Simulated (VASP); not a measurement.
Computed with RPBE GGA, VASP's PBE PAW potentials (set 64) (plane waves; VASP).

A VASP calculation is set up with these files.

### KPOINTS
```
Automatic mesh
0
Gamma
7 7 3
0 0 0
```

### INCAR
```
# general
SYSTEM   =  CdI2
PREC     =  Accurate
ENCUT    =  520   # plane-wave cut-off (eV)
LREAL    =  .False.   # projection in real space or not
LASPH    =  .True.

# electronic loop
EDIFF    =  1E-7   # SCF stop (eV)
NELM     =  100
ALGO     =  Normal
LMAXMIX  =  4

# smearing
ISMEAR   =  -5

# functional
GGA      =  RP   # RPBE

# ions
ISIF     =  2   # forces and stress, cell fixed

# output
LWAVE    =  .False.
LCHARG   =  .True.
LORBIT   =  11   # lm-projected
NEDOS    =  601   # DOS grid

# other
LEFG     =  .True.
```

POSCAR:
```
CdI2
4.439340
  0.4999999478  -0.8660253869   0.0000000000
  0.4999999478   0.8660253869   0.0000000000
  0.0000000000   0.0000000000   1.9150263911
Cd I
1 2
direct
  0.0000000000   0.0000000000   0.0000000000
  0.3333330000   0.6666670000   0.2024856049
  0.6666670000   0.3333330000   0.7975143951
```

POTCAR, in this order: Cd I (PBE.64 set). Program: vasp_std.

The resulting files:

### OSZICAR
```
       N       E                     dE             d eps       ncg     rms          rms(c)
DAV:   1     0.164826717220E+03    0.16483E+03   -0.10880E+04   680   0.125E+03
DAV:   2     0.499046914371E+01   -0.15984E+03   -0.15686E+03   861   0.268E+02
DAV:   3    -0.499809473390E+01   -0.99886E+01   -0.99717E+01   769   0.696E+01
DAV:   4    -0.517970676053E+01   -0.18161E+00   -0.18160E+00  1075   0.857E+00
DAV:   5    -0.518054973101E+01   -0.84297E-03   -0.84296E-03   930   0.584E-01    0.536E+00
DAV:   6    -0.481489009292E+01    0.36566E+00   -0.75141E-01   720   0.806E+00    0.469E+00
DAV:   7    -0.478427389108E+01    0.30616E-01   -0.25026E-01   843   0.315E+00    0.211E+00
DAV:   8    -0.478528633223E+01   -0.10124E-02   -0.28127E-02   866   0.191E+00    0.412E-01
DAV:   9    -0.478540932357E+01   -0.12299E-03   -0.36485E-03   914   0.609E-01    0.102E-01
DAV:  10    -0.478536195193E+01    0.47372E-04   -0.66977E-04   882   0.257E-01    0.419E-02
DAV:  11    -0.478537607850E+01   -0.14127E-04   -0.16627E-04   905   0.960E-02    0.179E-02
DAV:  12    -0.478537569756E+01    0.38093E-06   -0.34295E-06   908   0.155E-02    0.106E-02
DAV:  13    -0.478537551364E+01    0.18393E-06   -0.31496E-06   903   0.140E-02    0.329E-03
DAV:  14    -0.478537569030E+01   -0.17666E-06   -0.57755E-07   978   0.522E-03    0.896E-04
DAV:  15    -0.478537579663E+01   -0.10633E-06   -0.24598E-07   731   0.316E-03    0.297E-04
DAV:  16    -0.478537581725E+01   -0.20626E-07   -0.24528E-08   722   0.128E-03
   1 F= -.47853758E+01 E0= -.47853758E+01  d E =0.000000E+00
```

**OUTCAR**
```
------------------------ aborting loop because EDIFF is reached ----------------------------------------
  FORCE on cell =-STRESS in cart. coord.  units (eV):
  Direction    XX          YY          ZZ          XY          YZ          ZX
  --------------------------------------------------------------------------------------
  Total       -0.0506369     -0.0506369      0.0415889      0.0000000      0.0000000      0.0000000
  in kB       -0.5591359     -0.5591360      0.4592270      0.0000000      0.0000000      0.0000000
  external PRESSURE =      -0.2196817 kB  Pullay stress =       0.0000000 kB
  volume of cell :      145.10
      direct lattice vectors                 reciprocal lattice vectors
     2.219669768 -3.844581141  0.000000000     0.225258733 -0.130053179  0.000000000
     2.219669768  3.844581141  0.000000000     0.225258733  0.130053179  0.000000000
     0.000000000  0.000000000  8.501453259     0.000000000  0.000000000  0.117626948
  FREE ENERGIE OF THE ION-ELECTRON SYSTEM (eV)
  ---------------------------------------------------
  free  energy   TOTEN  =        -4.7853758173 eV

  energy  without entropy=       -4.7853758173  energy(sigma->0) =       -4.78537582

 total charge

# of ion       s       p       d       tot
------------------------------------------
    1        0.365   0.196   9.582  10.143
    2        1.512   2.774   0.010   4.296
    3        1.512   2.774   0.010   4.296
--------------------------------------------------
tot          3.389   5.745   9.601  18.735

 Electric field gradients after diagonalization (V/A^2)
 (convention: |V_zz| > |V_xx| > |V_yy|)
----------------------------------------------------------------------
 ion       V_xx      V_yy      V_zz     asymmetry (V_yy - V_xx)/ V_zz
----------------------------------------------------------------------
   1      -3.463    -3.458     6.921       0.001
   2      42.625    42.625   -85.250       0.000
   3      42.625    42.625   -85.250       0.000
```
(Selected blocks of OUTCAR.)

**OUTCAR**
```
 val. band max:       -0.3113122099   @ k =   0.1429  -0.0000   0.0000

 cond. band min:       2.2340102058   @ k =   0.0000   0.0000   0.0000


 Fermi energy:        -0.2837492971

 k-point     1 :       0.0000    0.0000    0.0000
  band No.  band energies     occupation
      1     -11.7563      2.00000
      2     -11.3360      2.00000
      3      -7.6509      2.00000
      4      -7.6509      2.00000
      5      -7.5549      2.00000
      6      -7.5074      2.00000
      7      -7.5074      2.00000
      8      -3.1238      2.00000
      9      -0.6745      2.00000
     10      -0.5368      2.00000
     11      -0.5368      2.00000
     12      -0.3472      2.00000
     13      -0.3472      2.00000
     14       2.2340      0.00000
     15       4.3897      0.00000
     16       5.9804      0.00000
     17       5.9804      0.00000

 k-point     2 :       0.1429   -0.0000    0.0000
  band No.  band energies     occupation
      1     -11.6869      2.00000
      2     -11.3242      2.00000
      3      -7.6411      2.00000
      4      -7.6135      2.00000
      5      -7.5432      2.00000
      6      -7.5102      2.00000
      7      -7.5048      2.00000
      8      -3.1160      2.00000
      9      -1.1724      2.00000
     10      -0.7752      2.00000
     11      -0.7260      2.00000
     12      -0.6321      2.00000
     13      -0.3113      2.00000
     14       2.6590      0.00000
     15       4.8855      0.00000
     16       5.4167      0.00000
     17       6.2340      0.00000

 k-point     3 :       0.2857    0.0000    0.0000
  band No.  band energies     occupation
      1     -11.5191      2.00000
      2     -11.3005      2.00000
      3      -7.6271      2.00000
      4      -7.5581      2.00000
      5      -7.5100      2.00000
      6      -7.4899      2.00000
      7      -7.4860      2.00000
      8      -3.2323      2.00000
      9      -2.0258      2.00000
     10      -1.3313      2.00000
     11      -1.1458      2.00000
...
```

Without a dispersion term in the relaxation, distances and binding between the weakly bound layers, chains or molecules are unreliable, and so is what depends on them. Unless said otherwise, spin-orbit coupling is left out, though it shifts the bands of the heavy elements here.

The compound is CdI2 in the 1T layered structure. It was relaxed first, which changed the volume by +36 %.
